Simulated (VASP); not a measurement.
# C64N (a cell with a defect) in VASP: further runs

C64N (a cell with a defect) is run at these levels: PBEsol, r2SCAN; tasks: single point.

All numbers are computed with VASP 6.6.1; they aren't measurements. Logs are shortened: lines on timing, memory, paths and dates and some standing lists are left out, and cuts for length are marked.

### 1 The cell of the first run

The cell holds a defect, 65 atoms: a = 7.108 Å, b = 7.108 Å, c = 7.108 Å, α = 90.00°, β = 90.00°, γ = 90.00°.

### 2 Single point, PBEsol

INCAR

```
PREC = Accurate
ENCUT = 520
EDIFF = 1E-6
ISMEAR = -1
SIGMA = 0.05
LREAL = Auto
LASPH = True
NELM = 60
ALGO = Normal
ISIF = 2
LWAVE = False
LCHARG = False
GGA = PS
NBANDS = 168
NELECT = 262.0
ISYM = 0
```

KPOINTS

```
Automatic mesh
0
Gamma
  1 1 1
  0.25 0.25 0.25
```

POSCAR

```
C64N
1.0
    7.1076060000      0.0000000000      0.0000000000
    0.0000000000      7.1076060000      0.0000000000
    0.0000000000      0.0000000000      7.1076060000
C N
64 1
Direct
    0.9984460000      0.0004170000      0.0000060000
    0.0024360000      0.0047840000      0.4997790000
    0.0004520000      0.5007210000      0.0010670000
    0.9956170000      0.5009080000      0.4996510000
    0.4996440000      0.9987770000      0.9993670000
    0.4980030000      0.9988730000      0.4998630000
    0.4973700000      0.4994570000      0.0000000000
    0.4656890000      0.4689390000      0.4687010000
    0.1228360000      0.1243630000      0.1244070000
    0.1235000000      0.1259980000      0.6232370000
    0.1217580000      0.6240910000      0.1223610000
    0.1228690000      0.6253370000      0.6254840000
    0.6230620000      0.1200080000      0.1204580000
    0.6230020000      0.1258900000      0.6248700000
    0.6231940000      0.6238740000      0.1272360000
    0.6541980000      0.6558090000      0.6570570000
    0.2467580000      0.2487380000      0.9963090000
    0.2432450000      0.2456480000      0.4978840000
    0.2496580000      0.7487760000      0.9998020000
    0.2468770000      0.7464310000      0.4987530000
    0.7476900000      0.2500700000      0.9991040000
    0.7427490000      0.2494180000      0.4972950000
    0.7496140000      0.7511350000      0.0042080000
    0.7652220000      0.7694880000      0.5113520000
    0.3700730000      0.3717590000      0.1202700000
    0.3646650000      0.3679000000      0.6217580000
    0.3749920000      0.8730410000      0.1256080000
    0.3755290000      0.8729480000      0.6246310000
    0.8732520000      0.3755980000      0.1234980000
    0.8686620000      0.3799460000      0.6249240000
    0.8741030000      0.8754700000      0.1272040000
    0.8850700000      0.8878510000      0.6283670000
    0.2476070000      0.9967800000      0.2489010000
    0.2496160000      0.9998490000      0.7482290000
    0.2390010000      0.4973520000      0.2420700000
    0.2484550000      0.4994840000      0.7474660000
    0.7476430000      0.9992010000      0.2503620000
    0.7507040000      0.0045130000      0.7517700000
    0.7451500000      0.4973580000      0.2489510000
    0.7574900000      0.5075470000      0.7663750000
    0.3710740000      0.1202680000      0.3721740000
    0.3746430000      0.1249310000      0.8732660000
    0.3564230000      0.6171770000      0.3653300000
    0.3754160000      0.6253190000      0.8744050000
    0.8724870000      0.1255890000      0.3752090000
    0.8739460000      0.1280180000      0.8752540000
    0.8739240000      0.6274620000      0.3777250000
    0.8807400000      0.6274520000      0.8837920000
    0.9956330000      0.2493180000      0.2487490000
    0.9972470000      0.2517530000      0.7478700000
    0.9993720000      0.7492080000      0.2495760000
    0.0026120000      0.7530490000      0.7527750000
    0.4944820000      0.2369560000      0.2378500000
    0.4982210000      0.2518210000      0.7473570000
    0.4979080000      0.7448390000      0.2542080000
    0.5011260000      0.7568700000      0.7581990000
    0.1186280000      0.3736340000      0.3732200000
    0.1230510000      0.3760190000      0.8732190000
    0.1237650000      0.8747200000      0.3751430000
    0.1265640000      0.8760520000      0.8761090000
    0.6114690000      0.3553050000      0.3577480000
    0.6240930000      0.3783390000      0.8759720000
    0.6255690000      0.8753730000      0.3800860000
    0.6249810000      0.8791150000      0.8796010000
    0.6140080000      0.5625020000      0.5086750000
```

Potentials or basis: VASP PAW PBE potentials, release 64 (C, N).

Launch:

```sh
> cat potpaw_PBE.64/C/POTCAR potpaw_PBE.64/N/POTCAR > POTCAR
> mpirun -np 1 vasp_std > vasp.out
```

OUTCAR:

```text
PREC = Accurate
   ENCUT = 520
   EDIFF = 1E-6
   ISMEAR = -1
   LREAL = Auto
   LASPH = True
   NELM = 60
   ISIF = 2
   GGA = PS
   NELECT = 262.0
   ISYM = 0

 ion  position               nearest neighbor table
   1  0.998  0.000  0.000-   9 1.53  60 1.54  31 1.55  46 1.55
   2  0.002  0.005  0.500-  32 1.49  10 1.50  45 1.54  59 1.54
   3  0.000  0.501  0.001-  48 1.49  11 1.50  29 1.54  58 1.54
   4  0.996  0.501  0.500-  47 1.52  30 1.53  57 1.55  12 1.55
   5  0.500  0.999  0.999-  64 1.50  13 1.50  27 1.55  42 1.55
   6  0.498  0.999  0.500-  63 1.52  28 1.53  41 1.54  14 1.55
[... 15 lines left out ...]
  22  0.743  0.249  0.497-  14 1.52  45 1.54  61 1.56  30 1.58
  23  0.750  0.751  0.004-  31 1.53  48 1.54  15 1.55  64 1.55
  24  0.765  0.769  0.511-  32 1.46  16 1.53  63 1.56  47 1.59  65 1.82
  25  0.370  0.372  0.120-  17 1.52   7 1.54  53 1.55  35 1.55
  26  0.365  0.368  0.622-   8 1.49  18 1.51  36 1.53  54 1.54
  27  0.375  0.873  0.126-  33 1.54  19 1.54   5 1.55  55 1.56
  28  0.376  0.873  0.625-   6 1.53  56 1.54  34 1.54  20 1.56
  29  0.873  0.376  0.123-  49 1.53   3 1.54  39 1.54  21 1.54
  30  0.869  0.380  0.625-   4 1.53  50 1.56  40 1.57  22 1.58
[... 28 lines left out ...]
  59  0.124  0.875  0.375-  33 1.53  20 1.54  51 1.54   2 1.54
  60  0.127  0.876  0.876-  52 1.52  19 1.54  34 1.54   1 1.54
  61  0.611  0.355  0.358-  53 1.46   8 1.53  22 1.56  39 1.59  65 1.82
  62  0.624  0.378  0.876-   7 1.53  40 1.53  21 1.54  54 1.56
  63  0.626  0.875  0.380-   6 1.52  37 1.54  24 1.56  55 1.58
  64  0.625  0.879  0.880-   5 1.50  56 1.51  23 1.55  38 1.56
  65  0.614  0.563  0.509-  16 1.28   8 1.28  61 1.82  24 1.82

IMPORTANT INFORMATION: All symmetrisations will be switched off!
NOSYMM: (Re-)initialisation of all symmetry stuff for point group C_1.

----------------------------------------------------------------------------------------

                                     Primitive cell

  volume of cell :     359.0625

  direct lattice vectors                    reciprocal lattice vectors
     7.107606000  0.000000000  0.000000000     0.140694349  0.000000000  0.000000000
     0.000000000  7.107606000  0.000000000     0.000000000  0.140694349  0.000000000
     0.000000000  0.000000000  7.107606000     0.000000000  0.000000000  0.140694349

  length of vectors
     7.107606000  7.107606000  7.107606000     0.140694349  0.140694349  0.140694349

  position of ions in fractional coordinates (direct lattice)
     0.998446000  0.000417000  0.000006000
     0.002436000  0.004784000  0.499779000
     0.000452000  0.500721000  0.001067000
     0.995617000  0.500908000  0.499651000
     0.499644000  0.998777000  0.999367000
     0.498003000  0.998873000  0.499863000
[... 57 lines left out ...]
     0.624981000  0.879115000  0.879601000
[... 128 lines left out ...]
   POTIM  = 0.5000    time-step for ionic-motion
   TEBEG  =    0.0;   TEEND  =   0.0 temperature during run
   PSTRESS=    0.0 pullay stress
   NELECT =     262.0000    total number of electrons
   NUPDOWN=      -1.0000    fix difference up-down
   EMIN   =  10.00;   EMAX   =-10.00  energy-range for DOS
   EFERMI =   0.00;   METHOD = LEGACY
   ISMEAR =    -1;   SIGMA  =   0.05  broadening in eV -4-tet -1-fermi 0-gaus
   EFERMI_NEDOS =   21; number of points for ismear=-14 and -15
   IALGO  =     38    algorithm
   IMIX   =      4    mixing-type and parameters
     AMIX     =   0.40;   BMIX     =  1.00
     AMIX_MAG =   1.60;   BMIX_MAG =  1.00
  volume/ion in A,a.u.               =       5.52        37.28
  Fermi-wavevector in a.u.,A,eV,Ry     =   1.473845  2.785164 29.554849  2.172220
  Thomas-Fermi vector in A             =   2.588689
   LORBIT       =      0    0 simple, 1 ext, 2 COOP (PROOUT), +10 PAW based schemes
   GGA     = PS    functional components
   LHFCALC =     F    Hartree Fock is set to
   AEXX    =    0.0000 exact exchange contribution
   IVDW    =     0    specifies the selected vdW correction
   LEPSILON=     F    determine dielectric tensor
   LRPA    =     F    only Hartree local field effects (RPA)
 non-spin polarized calculation
  energy-cutoff  :      520.00
  volume of cell :      359.06
 maximum number of plane-waves:      9651
 NGX is ok and might be reduce to    54
   NGX = 27   NGY = 27   NGZ = 27

 number of electron     262.0000002 magnetization

 Free energy of the ion-electron system (eV)
  ---------------------------------------------------
  ext. energy  EPLUGINS =         0.00000000
  ---------------------------------------------------
  free energy    TOTEN  =      -601.66370633 eV

  energy without entropy =     -601.66370633  energy(sigma->0) =     -601.66370633

 E-fermi :  13.3579     XC(G=0): -13.5888

 val. band max:       12.1533682081   @ k =   0.2500   0.2500   0.2500
 cond. band min:      14.6176282985   @ k =   0.2500   0.2500   0.2500
 fundamental gap:      2.4642600904
 Fermi energy:        13.3578517477

 k-point     1 :       0.2500    0.2500    0.2500
  band No.  band energies     occupation
      1     -11.5655      2.00000
      2     -10.7906      2.00000
      3     -10.2268      2.00000
      4     -10.2146      2.00000
      5      -9.5236      2.00000
      6      -9.0814      2.00000
[... 573 lines left out ...]
    142      16.4247      0.00000
    143      16.5513      0.00000
 [bands above 143 left out]

------------------------ aborting loop because EDIFF is reached ----------------------------------------

  FORCE on cell =-STRESS in cart. coord.  units (eV):
  Direction    XX          YY          ZZ          XY          YZ          ZX
  --------------------------------------------------------------------------------------
  -------------------------------------------------------------------------------------
  Total       46.0342333     45.5385985     46.0963017     19.8087026     19.7915956     16.2459967
  in kB      205.4099425    203.1983641    205.6868987     88.3886656     88.3123326     72.4914700
  external PRESSURE =     204.7650684 kB  Pullay stress =       0.0000000 kB

 VOLUME and BASIS-vectors are now :
 -----------------------------------------------------------------------------
  energy-cutoff  :      520.00
  volume of cell :      359.06
      direct lattice vectors                 reciprocal lattice vectors
     7.107606000  0.000000000  0.000000000     0.140694349  0.000000000  0.000000000
     0.000000000  7.107606000  0.000000000     0.000000000  0.140694349  0.000000000
     0.000000000  0.000000000  7.107606000     0.000000000  0.000000000  0.140694349

 POSITION                                       TOTAL-FORCE (eV/Angst)
 -----------------------------------------------------------------------------------
      7.09656      0.00296      0.00004         0.069320      0.051117      0.062890
      0.01731      0.03400      3.55223         0.053900      0.016499      0.093226
      0.00321      3.55893      0.00758         0.067715      0.060314      0.025242
      7.07645      3.56026      3.55132         0.108244      0.095970      0.127968
      3.55127      7.09891      7.10311         0.043684      0.104951      0.076894
      3.53961      7.09960      3.55283         0.074270      0.085793      0.086820
[... 57 lines left out ...]
      4.44212      6.24840      6.25186        -0.077760     -0.075958     -0.064259
      4.36413      3.99804      3.61546        -0.284359      0.001590      0.289487
 -----------------------------------------------------------------------------------
    total drift:                                0.019758     -0.023025     -0.019655

  FREE ENERGIE OF THE ION-ELECTRON SYSTEM (eV)
  ---------------------------------------------------
  free  energy   TOTEN  =      -601.6637063253 eV

  energy  without entropy=     -601.6637063253  energy(sigma->0) =     -601.66370633
```

Wall time 8.7 min (1 thread of Intel Xeon Platinum 8259CL at 2.50GHz (Skylake/Cascade Lake), shared host); peak memory 0.46 GiB.

What came out:

```yaml
Free_energy: -601.6637 eV
Largest_force: 0.406 eV/Å
```

Forces in eV/Å, atoms in the order of the input:
```
C    0.069  0.051  0.063
C    0.054  0.016  0.093
C    0.068  0.060  0.025
C    0.108  0.096  0.128
C    0.044  0.105  0.077
C    0.074  0.086  0.087
C    0.073  0.072  0.112
C   -0.099 -0.207 -0.019
C   -0.057 -0.060 -0.058
C   -0.065 -0.095 -0.040
C   -0.037 -0.083 -0.070
C   -0.115 -0.079 -0.071
C   -0.111 -0.011 -0.055
C   -0.087 -0.084 -0.072
C   -0.125 -0.087 -0.111
C    0.019  0.213  0.122
C    0.055  0.052  0.046
C    0.070  0.079  0.058
C    0.070  0.084  0.071
C    0.113  0.084  0.095
C    0.095  0.091  0.063
C   -0.005  0.122 -0.017
C    0.074  0.069  0.070
C    0.044  0.053 -0.186
C   -0.040 -0.067 -0.063
C    0.008 -0.087 -0.216
C   -0.071 -0.123 -0.052
C   -0.035 -0.091 -0.112
C   -0.162 -0.116 -0.034
C   -0.042 -0.027 -0.001
C   -0.083 -0.057 -0.059
C    0.044  0.029  0.070
C    0.051  0.062  0.069
C    0.057  0.069  0.066
C    0.003  0.028  0.080
C    0.068  0.120  0.084
C    0.111  0.043  0.099
C    0.056  0.062  0.054
C   -0.007 -0.031  0.072
C    0.205 -0.002 -0.071
C   -0.049 -0.049 -0.057
C   -0.066 -0.068 -0.057
C    0.076  0.012 -0.204
C   -0.085 -0.127 -0.064
C   -0.092 -0.041 -0.112
C   -0.067 -0.077 -0.054
C   -0.063  0.018  0.001
C   -0.069 -0.041 -0.001
C    0.037  0.055  0.079
C    0.043  0.129  0.067
C    0.033  0.114  0.167
C    0.065  0.062  0.039
C   -0.073 -0.039 -0.057
C    0.111  0.097  0.030
C   -0.003  0.027  0.038
C    0.225  0.088 -0.017
C   -0.054 -0.063 -0.064
C   -0.068 -0.081 -0.068
C   -0.064 -0.082 -0.091
C   -0.055 -0.052 -0.058
C    0.185 -0.047 -0.046
C   -0.110 -0.082 -0.107
C    0.010 -0.116  0.013
C   -0.078 -0.076 -0.064
N   -0.284  0.002  0.289
```

Caveat: the k points lie up to 0.88 Å⁻¹ apart; the cell carries a net charge on a neutralising background, which shifts energy and pressure; the cell is charged against a uniform background, so pressure and absolute levels hang on convention; the PAW data sets were made with another functional, which shifts forces and pressure a little.

### 3 Single point, r2SCAN

POSCAR is that of step 2.

INCAR.step1

```
SYSTEM = C64N
PREC = Accurate
ENCUT = 520
ISMEAR = -1
SIGMA = 0.05
LREAL = Auto
LASPH = .TRUE.
NELM = 100
NBANDS = 168
NELECT = 262.0
ISYM = 0
GGA = PE
ALGO = Normal
EDIFF = 1E-4
LWAVE = .TRUE.
LCHARG = .FALSE.
```

INCAR.step2

```
SYSTEM = C64N
PREC = Accurate
ENCUT = 520
EDIFF = 1E-7
ISMEAR = -1
SIGMA = 0.05
LREAL = Auto
LASPH = .TRUE.
NELM = 100
ALGO = Normal
ISIF = 2
LWAVE = .FALSE.
LCHARG = .TRUE.
METAGGA = R2SCAN
LMIXTAU = .TRUE.
LELF = .TRUE.
LVHAR = .TRUE.
NBANDS = 168
NELECT = 262.0
ISYM = 0
ISTART = 1
```

KPOINTS is that of step 2.

Potentials or basis: VASP PAW PBE potentials, release 64 (C, N).

Launch:

```sh
> cat potpaw_PBE.64/C/POTCAR potpaw_PBE.64/N/POTCAR > POTCAR
> cp INCAR.step1 INCAR
> mpirun -np 1 vasp_std > vasp.out
> cp INCAR.step2 INCAR
> mpirun -np 1 vasp_std > vasp.out
```

Wall time 29 min (1 thread of Intel Xeon Platinum 8259CL at 2.50GHz (Skylake/Cascade Lake), shared host); peak memory 0.5 GiB.

Results (log left out):

- Free energy: -614.2451 eV
- Largest force: 0.891 eV/Å

Forces on the atoms (eV/Å):
```
C    0.087  0.066  0.081
C    0.047  0.011  0.197
C    0.063  0.144  0.024
C    0.085  0.106  0.129
C    0.132  0.111  0.082
C    0.078  0.067  0.082
C    0.075  0.066  0.094
C    0.307  0.042  0.164
C   -0.074 -0.075 -0.075
C   -0.070 -0.101 -0.128
C   -0.036 -0.168 -0.065
C   -0.096 -0.073 -0.073
C   -0.216 -0.006 -0.048
C   -0.081 -0.065 -0.075
C   -0.126 -0.097 -0.089
C   -0.165 -0.036 -0.284
C    0.080  0.082  0.056
C    0.053  0.070  0.172
C    0.073  0.093  0.071
C    0.097  0.064  0.082
C    0.113  0.090  0.057
C   -0.027  0.068 -0.026
C    0.102  0.088  0.089
C    0.100  0.115 -0.016
C   -0.054 -0.093 -0.099
C    0.024 -0.068 -0.363
C   -0.076 -0.133 -0.046
C   -0.014 -0.077 -0.107
C   -0.184 -0.111 -0.008
C    0.043 -0.049  0.028
C   -0.107 -0.077 -0.058
C   -0.016 -0.018 -0.090
C    0.070  0.066  0.105
C    0.061  0.072  0.078
C    0.013  0.166  0.115
C    0.058  0.114  0.069
C    0.118  0.032  0.100
C    0.091  0.092  0.068
C    0.002 -0.062 -0.035
C    0.208  0.145 -0.060
C   -0.063 -0.078 -0.092
C   -0.078 -0.071 -0.062
C    0.064 -0.135 -0.208
C   -0.070 -0.121 -0.054
C   -0.092 -0.031 -0.119
C   -0.104 -0.082 -0.073
C    0.045  0.047 -0.008
C   -0.103 -0.180 -0.010
C    0.035  0.075  0.103
C    0.037  0.140  0.072
C    0.007  0.109  0.189
C    0.100  0.088  0.053
C    0.087  0.007  0.003
C    0.106  0.084  0.009
C   -0.033  0.049 -0.047
C    0.372  0.069 -0.033
C   -0.072 -0.081 -0.092
C   -0.069 -0.089 -0.070
C   -0.058 -0.081 -0.109
C   -0.066 -0.082 -0.083
C    0.015 -0.109 -0.102
C   -0.099 -0.061 -0.090
C    0.018 -0.061  0.036
C   -0.193 -0.067 -0.046
N   -0.626  0.002  0.634
```

Levels at points of the mesh, in eV from the Fermi level:
| k point | band 129 | band 130 | band 131 | band 132 | band 133 | band 134 |
| --- | --- | --- | --- | --- | --- | --- |
| (0.25, 0.25, 0.25) | -4.12 | -1.99 | -1.18 | 1.62 | 1.79 | 1.81 |

Caveat: the k points lie up to 0.88 Å⁻¹ apart; the cell carries a net charge on a neutralising background, which shifts energy and pressure; the cell is charged against a uniform background, so pressure and absolute levels hang on convention; the PAW data sets were made with another functional, which shifts forces and pressure a little.

(Continued in part 2 of 2.)
